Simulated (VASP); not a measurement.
```
CELL_PARAMETERS angstrom
     10.93707     0.00000     0.00000
      0.00000    10.93707     0.00000
      0.00000     0.00000    10.93707
ATOMIC_POSITIONS crystal
  Si 0.50000 0.00000 0.00000
  Si 0.62500 0.12500 0.12500
  Si 0.75000 0.25000 0.00000
  Si 0.87500 0.37500 0.12500
  Si 0.75000 0.00000 0.25000
  Si 0.87500 0.12500 0.37500
  Si 0.00000 0.00000 0.00000
  Si 0.12500 0.12500 0.12500
  Si 0.25000 0.25000 0.00000
  Si 0.37500 0.37500 0.12500
  Si 0.50000 0.50000 0.00000
  Si 0.62500 0.62500 0.12500
  Si 0.75000 0.75000 0.00000
  Si 0.87500 0.87500 0.12500
  Si 0.25000 0.00000 0.25000
  Si 0.37500 0.12500 0.37500
  Si 0.49906 0.25249 0.25244
  Si 0.74801 0.49714 0.24974
  Si 0.87500 0.62500 0.37500
  Si 0.50000 0.00000 0.50000
  Si 0.62500 0.12500 0.62500
  Si 0.74706 0.25109 0.49978
  Si 0.87500 0.37500 0.62500
  Si 0.75000 0.00000 0.75000
  Si 0.87500 0.12500 0.87500
  Si 0.00000 0.50000 0.00000
  Si 0.12500 0.62500 0.12500
  Si 0.25000 0.75000 0.00000
  Si 0.37500 0.87500 0.12500
  Si 0.00000 0.25000 0.25000
  Si 0.12500 0.37500 0.37500
  Si 0.25000 0.50000 0.25000
  Si 0.37500 0.62500 0.37500
  Si 0.50000 0.75000 0.25000
  Si 0.62500 0.87500 0.37500
  Si 0.00000 0.00000 0.50000
  Si 0.12500 0.12500 0.62500
  Si 0.25000 0.25000 0.50000
  Si 0.37500 0.37500 0.62500
  Si 0.62500 0.62500 0.62500
  Si 0.75000 0.75000 0.50000
  Si 0.87500 0.87500 0.62500
  Si 0.25000 0.00000 0.75000
  Si 0.37500 0.12500 0.87500
  Si 0.50000 0.25000 0.75000
  Si 0.62500 0.37500 0.87500
  Si 0.75000 0.50000 0.75000
  Si 0.87500 0.62500 0.87500
  Si 0.00000 0.75000 0.25000
  Si 0.12500 0.87500 0.37500
  Si 0.00000 0.50000 0.50000
  Si 0.12500 0.62500 0.62500
  Si 0.25000 0.75000 0.50000
  Si 0.37500 0.87500 0.62500
  Si 0.00000 0.25000 0.75000
  Si 0.12500 0.37500 0.87500
  Si 0.25000 0.50000 0.75000
  Si 0.37500 0.62500 0.87500
  Si 0.50000 0.75000 0.75000
  Si 0.62500 0.87500 0.87500
  Si 0.00000 0.75000 0.75000
  Si 0.12500 0.87500 0.87500
  C  0.50292 0.49552 0.50046
```
Cell charge +1.

Level of theory: PBE GGA, VASP's PBE PAW potentials (set 64) (plane waves; VASP 6.6.1). Run with PREC = Normal, LREAL = Auto, ISYM = 0, NELECT = 251.0, EDIFF = 1E-5, 400 eV cut-off, 1×1×1 Γ-centred mesh, Gaussian smearing of 0.050 eV, potentials Si C. Starting moments (MAGMOM): 63*0.0476. The cell's moment is fixed (NUPDOWN = 3). This imposes a high-spin state, most likely an excited one: at the end the lowest empty spin-down level (5.24 eV) lies below the highest filled spin-up level (5.83 eV). The structure and energies are those of this state, not of the ground state.

The cell is charged, with a uniform compensating background. The supercell is sampled at Γ alone, which is coarse: total energies, pressure and levels can be off, energies of defects by several tenths of an eV.

### Question
The ions are relaxed. Which structure does the run end with?

### Answer

```
CELL_PARAMETERS angstrom
     10.93707     0.00000     0.00000
      0.00000    10.93707     0.00000
      0.00000     0.00000    10.93707
ATOMIC_POSITIONS crystal
  Si 0.49943 0.99945 0.99944
  Si 0.62907 0.12322 0.12347
  Si 0.75276 0.24847 0.99666
  Si 0.87659 0.37280 0.12292
  Si 0.75293 0.99638 0.24825
  Si 0.87643 0.12269 0.37291
  Si 0.00095 0.99969 0.99965
  Si 0.12769 0.12446 0.12464
  Si 0.25317 0.25073 0.00108
  Si 0.38098 0.37598 0.13006
  Si 0.50106 0.50041 0.99961
  Si 0.62574 0.62293 0.12722
  Si 0.74930 0.74806 0.99945
  Si 0.87662 0.87157 0.12351
  Si 0.25299 0.00084 0.25068
  Si 0.38045 0.12940 0.37616
  Si 0.50870 0.24830 0.24927
  Si 0.74846 0.49259 0.24700
  Si 0.86999 0.62000 0.37423
  Si 0.50083 0.99939 0.50051
  Si 0.62563 0.12714 0.62284
  Si 0.74775 0.24676 0.49191
  Si 0.86941 0.37417 0.61937
  Si 0.74939 0.99955 0.74807
  Si 0.87640 0.12356 0.87188
  Si 0.00108 0.49978 0.99919
  Si 0.12823 0.62225 0.12977
  Si 0.24926 0.75021 0.00277
  Si 0.37718 0.87161 0.12950
  Si 0.00207 0.24874 0.24871
  Si 0.12554 0.37436 0.37470
  Si 0.25866 0.50016 0.25911
  Si 0.38800 0.61237 0.40132
  Si 0.50020 0.74192 0.25822
  Si 0.62486 0.87397 0.37468
  Si 0.00115 0.99914 0.50005
  Si 0.12818 0.12970 0.62246
  Si 0.25860 0.25912 0.50019
  Si 0.38815 0.40119 0.61232
  Si 0.59876 0.61270 0.61278
  Si 0.74168 0.74160 0.49978
  Si 0.87066 0.87130 0.62244
  Si 0.24925 0.00274 0.75040
  Si 0.37723 0.12948 0.87182
  Si 0.50024 0.25839 0.74184
  Si 0.62486 0.37443 0.87420
  Si 0.74157 0.49973 0.74144
  Si 0.87059 0.62214 0.87149
  Si 0.99948 0.74700 0.25112
  Si 0.12668 0.87399 0.37495
  Si 0.99923 0.49893 0.49879
  Si 0.12262 0.62557 0.62597
  Si 0.25036 0.74889 0.50174
  Si 0.37287 0.87628 0.62642
  Si 0.99914 0.25109 0.74683
  Si 0.12668 0.37495 0.87398
  Si 0.25058 0.50151 0.74891
  Si 0.37296 0.62601 0.87659
  Si 0.49752 0.74973 0.74991
  Si 0.62558 0.87421 0.87420
  Si 0.99728 0.74995 0.75016
  Si 0.12458 0.87482 0.87506
  C  0.46776 0.53279 0.53281
```
Cell charge +1. The cell ends with 3.00 μB, on the first 30 sites 0.01 0.01 0.01 0.02 0.01 0.02 0.01 0.01 0.01 0.01 0.01 0.02 0.02 0.01 0.01 0.01 0.01 0.16 0.01 0.01 0.02 0.14 0.01 0.02 0.01 0.02 0.01 0.01 0.01 0.01 μB.

### Question
How much energy does the relaxation gain?

### Answer
The energy (σ→0) changes by -43.0 meV/atom, in 22 ionic steps.

The cell is a supercell with a defect, built from Si (diamond): C_Si-vac_Si, charge +1.
